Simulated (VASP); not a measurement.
Input of a VASP 6.6.1 run:

Contents of POSCAR:

```
AcAs
1.0
    0.0000000000      3.2212378755      3.2212378755
    3.2212378755      0.0000000000      3.2212378755
    3.2212378755      3.2212378755      0.0000000000
Ac As
1 1
Direct
    0.5000000000      0.5000000000      0.5000000000
    0.0000000000      0.0000000000      0.0000000000
```

Contents of INCAR.step1:

```
SYSTEM = AcAs
PREC = Accurate
ENCUT = 520
ISMEAR = 0
SIGMA = 0.05
LREAL = .False.
LASPH = .True.
NELM = 100
NBANDS = 15
GGA = PE
ALGO = Normal
EDIFF = 1E-4
LWAVE = .True.
LCHARG = .False.
```

Contents of INCAR.step2:

```
SYSTEM = AcAs
PREC = Accurate
ENCUT = 520
EDIFF = 1E-6
ISMEAR = 0
SIGMA = 0.05
LREAL = .False.
LASPH = .True.
NELM = 100
ALGO = Normal
ISIF = 2
LWAVE = .False.
LCHARG = .False.
METAGGA = R2SCAN
LMIXTAU = .True.
NBANDS = 15
ISTART = 1
```

Contents of KPOINTS:

```
Automatic mesh
0
Gamma
  10 10 10
  0 0 0
```

Potentials or basis: VASP PAW PBE potentials, release 64 (Ac, As).

The run is started by

```sh
$ cat potpaw_PBE.64/Ac/POTCAR potpaw_PBE.64/As/POTCAR > POTCAR
$ cp INCAR.step1 INCAR
$ mpirun -np 1 vasp_std > vasp.out
$ cp INCAR.step2 INCAR
$ mpirun -np 1 vasp_std > vasp.out
```

Problem. What does it give for the band gap on the k mesh?

Solution. 0.34 eV, indirect (least direct gap 0.56 eV).

Problem. Predict the pressure.

Solution. -0.1 GPa.

Caveat: the PAW data sets were made with another functional, which shifts forces and pressure a little; spin-orbit coupling is left out, which moves the levels of the heavy elements. r2SCAN opens gaps a little over a GGA but as a rule still falls short of measured ones.

Time and hardware: the r2SCAN single point behind this (2 atoms in its input) took 3 min (wall time) on one MPI rank of AMD EPYC 9R45 (Zen 5). The host was shared with other jobs.
